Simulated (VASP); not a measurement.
Given:

```
AlB2
1.0
    1.50500    -2.60674     0.00000
    1.50500     2.60674     0.00000
    0.00000     0.00000     3.26000
Al B
1 2
Direct
  0.00000   0.00000   0.00000
  0.33333   0.66667   0.50000
  0.66667   0.33333   0.50000
```

Level of theory: PBE GGA, VASP's PBE PAW potentials (set 64) (plane waves; VASP 6.6.1). Numerical set-up: 520 eV cut-off, 11×11×9 Γ-centred mesh, first-order Methfessel-Paxton smearing of 0.10 eV, potentials Al B.

Give the stress tensor in GPa (positive for a compressed cell).

```
-0.94   0.00   0.00
 0.00  -0.94   0.00
 0.00   0.00   3.87
```
The pressure is its mean diagonal, 0.66 GPa.

The compound is AlB2 in the AlB2 type structure. The cell was not relaxed at this level. The electron count is odd and the run is not spin-polarised, which forces a metal.
